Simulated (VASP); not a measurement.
# SbAs (rocksalt type) (Fm-3m) in VASP: notebook

The runs below take SbAs (rocksalt type) through single point, with PBEsol.

All numbers are computed with VASP 6.6.1; they aren't measurements. Logs are shortened: lines on timing, memory, paths and dates and some standing lists are left out, and cuts for length are marked.

## 1. The cell of the first run

The structure is cubic, space group Fm-3m (No. 225). Conventional cell: a = 5.418 Å, b = 5.418 Å, c = 5.418 Å, α = 90.00°, β = 90.00°, γ = 90.00°. Within 3.6 Å of Sb (site symmetry m-3m) lie 6 As at 2.71 Å. As (site symmetry m-3m) has 6 Sb at 2.71 Å within 3.6 Å.

## 2. Single point, PBEsol

INCAR

```
SYSTEM = SbAs
ALGO     = Normal         ! electronic algorithm
EDIFF    = 1E-6           ! SCF threshold, eV
ENCUT    = 520            ! plane-wave cutoff, eV
GGA      = PS             ! functional
ISIF     = 2              ! what is computed and relaxed
ISMEAR   = -1             ! smearing method
LASPH    = .TRUE.         ! aspherical terms in the spheres
LCHARG   = .TRUE.         ! write CHGCAR
LELF     = .TRUE.         ! ELF
LREAL    = .FALSE.        ! projectors in reciprocal space
LVHAR    = .TRUE.       
LWAVE    = .FALSE.        ! write WAVECAR
NBANDS   = 12             ! bands
NELM     = 100            ! most SCF steps
PREC     = Accurate       ! precision mode
SIGMA    = 0.05           ! smearing width, eV
```

KPOINTS

```
k-points
0
G
  13 13 13
  0 0 0
```

POSCAR

```
SbAs
1.0
    0.0000000000      2.7088097502      2.7088097502
    2.7088097502      0.0000000000      2.7088097502
    2.7088097502      2.7088097502      0.0000000000
Sb As
1 1
Direct
    0.0000000000      0.0000000000      0.0000000000
    0.5000000000      0.5000000000      0.5000000000
```

Potentials or basis: VASP PAW PBE potentials, release 64 (Sb, As).

On the command line:

```
> cat potpaw_PBE.64/Sb/POTCAR potpaw_PBE.64/As/POTCAR > POTCAR
> mpirun -np 1 vasp_std > vasp.out
```

OUTCAR:

```text
SYSTEM = SbAs
   EDIFF = 1E-6
   ENCUT = 520
   GGA = PS
   ISIF = 2
   ISMEAR = -1
   LASPH = .TRUE.
   LREAL = .FALSE.
   NELM = 100
   PREC = Accurate

 ion  position               nearest neighbor table
   1  0.000  0.000  0.000-   2 2.71   2 2.71   2 2.71   2 2.71   2 2.71   2 2.71
   2  0.500  0.500  0.500-   1 2.71   1 2.71   1 2.71   1 2.71   1 2.71   1 2.71

  LATTYP: Found a face centered cubic cell.
 ALAT       =     5.4176195004

  Lattice vectors:

 A1 = (   0.0000000000,   2.7088097502,   2.7088097502)
 A2 = (   2.7088097502,   0.0000000000,   2.7088097502)
 A3 = (   2.7088097502,   2.7088097502,   0.0000000000)

Analysis of symmetry for initial positions (statically):
=====================================================================
 Subroutine PRICEL returns:
 Original cell was already a primitive cell.

 Routine SETGRP: Setting up the symmetry group for a
 face centered cubic supercell.

 Subroutine GETGRP returns: Found 48 space group operations
 (whereof 48 operations were pure point group operations)
 out of a pool of 48 trial point group operations.

The static configuration has the point symmetry O_h .

Analysis of symmetry for dynamics (positions and initial velocities):
=====================================================================
 Subroutine PRICEL returns:
 Original cell was already a primitive cell.

 Routine SETGRP: Setting up the symmetry group for a
 face centered cubic supercell.

 Subroutine GETGRP returns: Found 48 space group operations
 (whereof 48 operations were pure point group operations)
 out of a pool of 48 trial point group operations.

The dynamic configuration has the point symmetry O_h .

 Subroutine INISYM returns: Found 48 space group operations
 (whereof 48 operations are pure point group operations),
 and found     1 'primitive' translations

----------------------------------------------------------------------------------------

                                     Primitive cell

  volume of cell :      39.7526

  direct lattice vectors                    reciprocal lattice vectors
     0.000000000  2.708809750  2.708809750    -0.184582915  0.184582915  0.184582915
     2.708809750  0.000000000  2.708809750     0.184582915 -0.184582915  0.184582915
     2.708809750  2.708809750  0.000000000     0.184582915  0.184582915 -0.184582915

  length of vectors
     3.830835487  3.830835487  3.830835487     0.319706987  0.319706987  0.319706987

  position of ions in fractional coordinates (direct lattice)
     0.000000000  0.000000000  0.000000000
     0.500000000  0.500000000  0.500000000
[... 87 lines left out ...]
   PSTRESS=    0.0 pullay stress
   NELECT =      10.0000    total number of electrons
   NUPDOWN=      -1.0000    fix difference up-down
   EMIN   =  10.00;   EMAX   =-10.00  energy-range for DOS
   EFERMI =   0.00;   METHOD = LEGACY
   ISMEAR =    -1;   SIGMA  =   0.05  broadening in eV -4-tet -1-fermi 0-gaus
   EFERMI_NEDOS =   21; number of points for ismear=-14 and -15
   IALGO  =     38    algorithm
   IMIX   =      4    mixing-type and parameters
     AMIX     =   0.40;   BMIX     =  1.00
     AMIX_MAG =   1.60;   BMIX_MAG =  1.00
  volume/ion in A,a.u.               =      19.88       134.13
  Fermi-wavevector in a.u.,A,eV,Ry     =   1.033443  1.952923 14.531069  1.068003
  Thomas-Fermi vector in A             =   2.167689
   LORBIT       =      0    0 simple, 1 ext, 2 COOP (PROOUT), +10 PAW based schemes
   GGA     = PS    functional components
   LHFCALC =     F    Hartree Fock is set to
   AEXX    =    0.0000 exact exchange contribution
   IVDW    =     0    specifies the selected vdW correction
   LEPSILON=     F    determine dielectric tensor
   LRPA    =     F    only Hartree local field effects (RPA)
 non-spin polarized calculation
  energy-cutoff  :      520.00
  volume of cell :       39.75
 maximum number of plane-waves:      1079
   NGX = 15   NGY = 15   NGZ = 15

 number of electron      10.0000000 magnetization

 Free energy of the ion-electron system (eV)
  ---------------------------------------------------
  ext. energy  EPLUGINS =         0.00000000
  ---------------------------------------------------
  free energy    TOTEN  =        -9.15919692 eV

  energy without entropy =       -9.15353505  energy(sigma->0) =       -9.15636599

 E-fermi :   9.5920     XC(G=0): -11.0578

 val. band max:        9.5605019590   @ k =  -0.2308   0.1538   0.0000
 cond. band min:       9.6153027668   @ k =  -0.4615   0.0769   0.0000
 fundamental gap:      0.0548008078
 Fermi energy:         9.5920294005

 k-point     1 :       0.0000    0.0000    0.0000
  band No.  band energies     occupation
      1      -6.1392      2.00000
      2       6.1429      2.00000
      3       7.2396      2.00000
      4       7.2396      2.00000
      5       7.2396      2.00000
      6      13.9745      0.00000
      7      13.9745      0.00000
      8      13.9745      0.00000
      9      14.4688      0.00000
     10      14.4688      0.00000
     11      14.4688      0.00000
     12      16.7354      0.00000
[... 331 lines left out ...]
 k-point    24 :       0.4615    0.1538    0.0000
  band No.  band energies     occupation
      1      -3.4743      2.00000
      2      -0.6766      2.00000
      3       5.7850      2.00000
      4       6.2768      2.00000
      5       7.3489      2.00000
      6      11.5796      0.00000
      7      11.9389      0.00000
      8      13.3997      0.00000
      9      15.2971      0.00000
     10      20.1593      0.00000
     11      20.5332      0.00000
     12      20.9495      0.00000

 [... further k-points ...]

------------------------ aborting loop because EDIFF is reached ----------------------------------------

  FORCE on cell =-STRESS in cart. coord.  units (eV):
  Direction    XX          YY          ZZ          XY          YZ          ZX
  --------------------------------------------------------------------------------------
  -------------------------------------------------------------------------------------
  Total        5.3709476      5.3709476      5.3709476      0.0000000      0.0000000      0.0000000
  in kB      216.4691410    216.4691410    216.4691410      0.0000000      0.0000000      0.0000000
  external PRESSURE =     216.4691410 kB  Pullay stress =       0.0000000 kB

 VOLUME and BASIS-vectors are now :
 -----------------------------------------------------------------------------
  energy-cutoff  :      520.00
  volume of cell :       39.75
      direct lattice vectors                 reciprocal lattice vectors
     0.000000000  2.708809750  2.708809750    -0.184582915  0.184582915  0.184582915
     2.708809750  0.000000000  2.708809750     0.184582915 -0.184582915  0.184582915
     2.708809750  2.708809750  0.000000000     0.184582915  0.184582915 -0.184582915

 POSITION                                       TOTAL-FORCE (eV/Angst)
 -----------------------------------------------------------------------------------
      0.00000      0.00000      0.00000         0.000000     -0.000000      0.000000
      2.70881      2.70881      2.70881        -0.000000      0.000000     -0.000000
 -----------------------------------------------------------------------------------
    total drift:                                0.000000      0.000000      0.000000

  FREE ENERGIE OF THE ION-ELECTRON SYSTEM (eV)
  ---------------------------------------------------
  free  energy   TOTEN  =        -9.1591969181 eV

  energy  without entropy=       -9.1535350527  energy(sigma->0) =       -9.15636599
```

OSZICAR:

```text
N       E                     dE             d eps       ncg     rms          rms(c)
DAV:   1     0.292810656865E+02    0.29281E+02   -0.38880E+03  2016   0.668E+02
DAV:   2    -0.770092001551E+01   -0.36982E+02   -0.35490E+02  2708   0.117E+02
DAV:   3    -0.923110623725E+01   -0.15302E+01   -0.15215E+01  2412   0.240E+01
DAV:   4    -0.924052138460E+01   -0.94151E-02   -0.94133E-02  2376   0.226E+00
DAV:   5    -0.924058964585E+01   -0.68261E-04   -0.68260E-04  2448   0.202E-01    0.424E+00
DAV:   6    -0.917169019989E+01    0.68899E-01   -0.13672E-01  2260   0.138E+00    0.258E+00
DAV:   7    -0.916051588326E+01    0.11174E-01   -0.45635E-02  2332   0.887E-01    0.707E-01
DAV:   8    -0.915921157167E+01    0.13043E-02   -0.55289E-03  2200   0.359E-01    0.724E-02
DAV:   9    -0.915920293537E+01    0.86363E-05   -0.51253E-04  2328   0.129E-01    0.421E-02
DAV:  10    -0.915919916401E+01    0.37714E-05   -0.20628E-05  2500   0.301E-02    0.182E-02
DAV:  11    -0.915919664874E+01    0.25153E-05   -0.14524E-05  2256   0.154E-02    0.596E-03
DAV:  12    -0.915919691807E+01   -0.26933E-06   -0.11418E-06  1368   0.624E-03
   1 F= -.91591969E+01 E0= -.91563660E+01  d E =-.566187E-02
```

It took 26 s on 1 thread of Intel Xeon Platinum 8259CL at 2.50GHz (Skylake/Cascade Lake), shared host; peak memory 0.19 GiB.

Results:

| Quantity | Value |
| --- | --- |
| Free energy | -9.1592 eV |
| Pressure | 21.6 GPa |
| Band gap on the k mesh | zero (bands 5 and 6 overlap by 1.05 eV) |

Caveat: the cell stands under pressure; the PAW data sets were made with another functional, which shifts forces and pressure a little; spin-orbit coupling is left out, which moves the levels of the heavy elements.

## 3. Single point, PBEsol

INCAR

```
  ALGO = Normal
  EDIFF = 1E-6
  ENCUT = 520
  GGA = PS
  ISIF = 2
  ISMEAR = -1
  LASPH = True
  LCHARG = False
  LREAL = False
  LWAVE = False
  NBANDS = 12
  NELM = 80
  PREC = Accurate
  SIGMA = 0.05
```

KPOINTS

```
k-points
0
Gamma
  13 13 13
```

POSCAR is that of step 2.

Potentials or basis: VASP PAW PBE potentials, release 64 (Sb, As).

On the command line:

```
> cat potpaw_PBE.64/Sb/POTCAR potpaw_PBE.64/As/POTCAR > POTCAR
> mpirun -np 1 vasp_std > vasp.out
```

Wall time 24 s (1 thread of Intel Xeon Platinum 8259CL at 2.50GHz (Skylake/Cascade Lake), shared host); peak memory 0.19 GiB.

The run converged. Its results:

* Free energy: -9.1592 eV
* Pressure: 21.6 GPa
* Band gap on the k mesh: zero (bands 5 and 6 overlap by 1.05 eV)

Levels at points of the mesh, in eV from the Fermi level:
| k point | band 2 | band 3 | band 4 | band 5 | band 6 | band 7 | band 8 | band 9 |
| --- | --- | --- | --- | --- | --- | --- | --- | --- |
| (0.00, 0.00, 0.00) | -3.45 | -2.35 | -2.35 | -2.35 | 4.38 | 4.38 | 4.38 | 4.88 |

Caveat: the cell stands under pressure; the PAW data sets were made with another functional, which shifts forces and pressure a little; spin-orbit coupling is left out, which moves the levels of the heavy elements.
